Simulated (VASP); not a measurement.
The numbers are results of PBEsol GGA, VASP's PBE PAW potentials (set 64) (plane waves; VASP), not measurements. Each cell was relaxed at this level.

Without a dispersion term in the relaxation, distances and binding between the weakly bound layers, chains or molecules are unreliable, and so is what depends on them. Only CrSe was started with moments; they were parallel, and other spin orders were not tried. Its P4/nmm cell is a hypothetical layered form, as the known compound has the NiAs structure.  

Q: Which of these has an unstable (imaginary) optical mode at Γ?
A. CrSe, P4/nmm (129)
B. ZrPbO3, Amm2 (38)
C. MgB2, P6/mmm (191)
D. Tl, P6_3/mmc (194)

A: B, ZrPbO3, Amm2 (38). Its optical Γ-point modes are 71i, 73, 139, 175, 195, 196, 212, 254, 299, 504, 544, 557 cm⁻¹. This five-atom polar cell is not the ground state of the compound, which is the antiferroelectric Pbam phase.
